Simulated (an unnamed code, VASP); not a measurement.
# ZnIn2Ga2O7 (glassy ZnIn2Ga2O7) in two plane-wave programs, part 2 of 2

Wanted: the spread between two codes on one cell, functional and k mesh. Of the first pair: The structure shown is the start of the unnamed-code relaxation below; VASP solves that cell, so the two are compared at the walk's first step.

VASP 6.6.1 and the unnamed code.

So far. Step 3 (VASP: single point, LDA, start cell, pair 1): The run ends at a pressure of 7.06 GPa, with forces up to 0.48 eV/Å.

## (6) VASP: single point, LDA, relaxed atoms in a fixed cell, pair 2

Level of this step: LDA; plane waves and PAW (Ga_d, In_d, O, Zn) (VASP).

The same cell, functional (in two slightly different forms), mesh and smearing now go to VASP, with its own data sets.

Contents of INCAR:

```
SYSTEM = ZnIn2Ga2O7
PREC = Accurate
ENCUT = 600
EDIFF = 1E-06
NELM = 120
ISMEAR = -1
SIGMA = 0.05
LREAL = Auto
ALGO = Normal
GGA = PW92
NBANDS = 922
LORBIT = 11
LWAVE = .FALSE.
LCHARG = .FALSE.
ISIF = 2
LASPH = .TRUE.
GGA_COMPAT = .FALSE.
EFERMI = MIDGAP
```

Contents of POSCAR:

```
ZnIn2Ga2O7
1.0
   12.5060500000      0.0551100000     -0.0776300000
    0.0551100000     12.8274400000     -0.1074800000
   -0.0776300000     -0.1074800000     12.7893500000
Ga In O Zn
30 30 105 15
Direct
    0.2654300000      0.6306000000      0.7764800000
    0.4726100000      0.0758900000      0.8875300000
    0.2991100000      0.8795100000      0.1604600000
    0.0445300000      0.0003600000      0.8983700000
    0.8500800000      0.2488200000      0.0943300000
    0.3546700000      0.6757900000      0.0040600000
    0.4999200000      0.8901300000      0.0258900000
    0.0593100000      0.8058200000      0.7310400000
    0.6648200000      0.1139400000      0.6982200000
    0.7151300000      0.9015900000      0.5132500000
    0.3188900000      0.9156000000      0.4018700000
    0.9096700000      0.0643600000      0.2418100000
    0.1094200000      0.1116200000      0.3458600000
    0.5204000000      0.0159500000      0.4589900000
    0.2604900000      0.0525800000      0.9875300000
    0.2745300000      0.2550600000      0.1849800000
    0.5156700000      0.9236700000      0.6608100000
    0.7051000000      0.0171100000      0.3243400000
    0.9048600000      0.8272500000      0.3269300000
    0.9531600000      0.6755200000      0.1371600000
    0.7976300000      0.1069200000      0.8975800000
    0.6882000000      0.7560200000      0.7028500000
    0.1424500000      0.7917000000      0.9733000000
    0.7269400000      0.6759300000      0.3270000000
    0.6094300000      0.6852100000      0.1017900000
    0.0392800000      0.2151600000      0.8742600000
    0.5086100000      0.7687500000      0.4721500000
    0.5361400000      0.8738300000      0.2686100000
    0.9108800000      0.4139200000      0.9231600000
    0.9198500000      0.3002900000      0.3390000000
[... 144 atom lines left out ...]
    0.0432600000      0.6056100000      0.9101400000
    0.1848800000      0.6346800000      0.1556000000
    0.7965900000      0.6502600000      0.9379800000
    0.5771900000      0.5792400000      0.8763200000
    0.6114400000      0.3894500000      0.6786400000
    0.8737300000      0.9904500000      0.6936700000
```

Contents of KPOINTS:

```
Automatic mesh
0
Gamma
1 1 1
0 0 0
```

PAW data sets: Ga_d, In_d, O and Zn (LDA family, release 64).

The run is started by

```sh
> export OMP_NUM_THREADS=3
> mpirun -np 1 vasp_gam
```

The log of the run:

```text
[banner, memory and clock lines left out]
running    1 mpi-ranks, on    1 nodes
[...]
Offloading initialized ...    1 GPUs detected
[...]
[... a notice as in an earlier step ...]

 LDA part: xc-table for (Slater(with rela. corr.)+PW92), standard interpolation
 POSCAR, INCAR and KPOINTS ok, starting setup
[...]
entering main loop
       N       E                     dE             d eps       ncg     rms          rms(c)
DAV:   1     0.469156098186E+05    0.46916E+05   -0.64953E+05  1844   0.356E+03
DAV:   2     0.119792280116E+05   -0.34936E+05   -0.33199E+05  1844   0.110E+03
DAV:   3     0.106163701170E+04   -0.10918E+05   -0.10360E+05  2108   0.440E+02
DAV:   4    -0.105347653503E+04   -0.21151E+04   -0.20299E+04  2166   0.195E+02
[...]
DAV:  21    -0.112387483303E+04   -0.13178E-04   -0.59573E-04  2768   0.704E-02    0.339E-02
DAV:  22    -0.112387483955E+04   -0.65179E-05   -0.10947E-04  2696   0.188E-02    0.327E-02
DAV:  23    -0.112387483920E+04    0.35499E-06   -0.91082E-06  1872   0.108E-02
   1 F= -.11238748E+04 E0= -.11238748E+04  d E =-.842957E-04
```

From OUTCAR (step 6):

```text
  Total       50.0689302     44.2085714     53.7559725      1.5464985      3.9631555      1.8869772
  in kB       39.1043656     34.5273632     41.9839847      1.2078317      3.0952665      1.4737492
  external PRESSURE =      38.5385712 kB  Pullay stress =       0.0000000 kB

  FREE ENERGIE OF THE ION-ELECTRON SYSTEM (eV)
  ---------------------------------------------------
  free  energy   TOTEN  =     -1123.8748391961 eV

  energy  without entropy=    -1123.8747549004  energy(sigma->0) =    -1123.87479705

[... 1 part as in an earlier step ...]

[... 2 further parts left out ...]
[key lines of the parts left out:]
E-fermi :   5.1277
```

The run ends at a pressure of 3.85 GPa, with forces up to 0.13 eV/Å.

## (7) Differences

What differs besides the data sets and the points named for the pairs above, as far as they apply: the cutoff is 420 eV in the unnamed code and 600 eV in VASP (PREC = Accurate, projectors in real space). Total energies have different zeros and are not compared.

Compared:

```tsv
quantity	unnamed code	VASP	difference
pressure (GPa)	3.02	3.85	-0.84
gap on the k mesh (eV)	1.036	1.035	+0.002
```

Forces on 7 of the 180 atoms, those with the largest forces and the largest differences (eV/Å; atoms numbered as in POSCAR):

```tsv
atom	unnamed code x, y, z	VASP x, y, z
O109	0.004, -0.003, 0.004	-0.083, -0.031, -0.034
O110	-0.002, -0.002, 0.006	-0.094, -0.024, 0.083
O118	-0.002, 0.000, -0.010	-0.092, -0.020, 0.021
O130	0.007, 0.003, 0.003	0.021, -0.028, -0.087
O143	0.001, 0.001, -0.001	0.028, 0.097, -0.048
O147	0.000, 0.005, -0.007	0.070, -0.067, -0.012
O156	-0.002, 0.001, 0.004	-0.093, -0.012, 0.026
```

The forces differ by 28 meV/Å r.m.s., where the r.m.s. force is 0.007 eV/Å in the unnamed code and 0.029 eV/Å in VASP: the atoms lie near their places of rest in the unnamed code, so a percentage would say little (all taken over all components). A gap on the mesh is an upper bound, since the band edges may lie between its points. VASP's last cycles still show a density residual of 3e-03, so its state may not be settled.

## (8) Summary of results

| Property | Result |
| --- | --- |
| r.m.s. force difference (single point, LDA, start cell, pair 1) | 32 meV/Å |
| r.m.s. force difference (single point, LDA, relaxed atoms in a fixed cell, pair 2) | 28 meV/Å |
| difference in pressure (single point, LDA, relaxed atoms in a fixed cell, pair 2) | -0.84 GPa |

**Reading.** The r.m.s. force difference is 32 meV/Å (single point, LDA, start cell, pair 1), beyond the 12 meV/Å picked in this series as the mark of a large difference. What causes the difference of the single point, LDA, start cell, pair 1 pair stays open here. What causes the difference of the single point, LDA, relaxed atoms in a fixed cell, pair 2 pair stays open here. How closely two codes agree says nothing of how well the functional describes the real material.

[Lines on the potential files, build, host, timing and source positions are cut from VASP's logs without a mark.]

[Logs are printed without paths, hosts, clocks, repeated set-up lines and the standing remarks that a program may print on its own settings, such as how far it seeks lower states.]

[Hosts, paths, dates, database ids (printed as entryN), source tags and the programs' standing remarks are cut or masked in the printed files.]

[VASP runs that did not converge can be left out without a line of their own.]
